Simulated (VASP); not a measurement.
These are revTPSS meta-GGA, VASP's PBE PAW potentials (set 64) (plane waves; VASP) values and carry that method's errors.

VASP input:

### INCAR
```
# general
SYSTEM  = InSb
PREC    = Accurate
ENCUT   = 520
LREAL   = .FALSE.
LASPH   = .TRUE.

# electronic loop
EDIFF   = 1E-7
NELM    = 100
ALGO    = Normal
LMAXMIX = 4
LMIXTAU = .TRUE.

# smearing
ISMEAR  = 1
SIGMA   = 0.1

# functional
METAGGA = RTPSS

# ions
ISIF    = 2

# output
LWAVE   = .FALSE.
LCHARG  = .FALSE.
```

### POSCAR
```
InSb
1
    0.0000000000     3.3370992888     3.3370992888
    3.3370992888     0.0000000000     3.3370992888
    3.3370992888     3.3370992888     0.0000000000
In Sb
1 1
Direct
  0.0000000000   0.0000000000   0.0000000000
  0.2500000000   0.2500000000   0.2500000000
```

File KPOINTS:
```
Automatic
0
G
  10 10 10
0 0 0
```

POTCAR, in this order: In_d Sb (PBE.64 set). Program: vasp_std.

Unless said otherwise, spin-orbit coupling is left out, though it shifts the bands of the heavy elements here.

Problem. Estimate the energy per atom (σ→0), pressure, band gap (on the k-mesh).

Solution. 
```
Item                                                        Result
------------------------  ----------------------------------------
energy per atom (σ→0)                               14.577 eV/atom
band gap (on the k-mesh)  none (metal, semimetal or under 0.01 eV)
pressure                                                 -2.12 GPa
```

OSZICAR:
```
...
DAV:  16     0.291533060269E+02   -0.48625E-04   -0.16054E-04  1282   0.118E-01    0.250E-02
DAV:  17     0.291532538411E+02   -0.52186E-04   -0.59971E-05  1242   0.705E-02    0.967E-03
DAV:  18     0.291532484350E+02   -0.54061E-05   -0.47161E-06  1367   0.313E-02    0.449E-03
DAV:  19     0.291532447653E+02   -0.36697E-05   -0.78614E-06  1222   0.431E-02    0.218E-03
DAV:  20     0.291532426035E+02   -0.21618E-05   -0.15297E-06  1232   0.152E-02    0.152E-03
DAV:  21     0.291532424679E+02   -0.13565E-06   -0.12470E-07  1195   0.287E-03    0.101E-03
DAV:  22     0.291532424503E+02   -0.17526E-07   -0.35691E-08   721   0.182E-03
   1 F= 0.29153242E+02 E0= 0.29153158E+02  d E =0.252856E-03
```

The compound is InSb in the zinc blende structure. This cell is one point of a volume scan, at 1.06 of the reference volume.
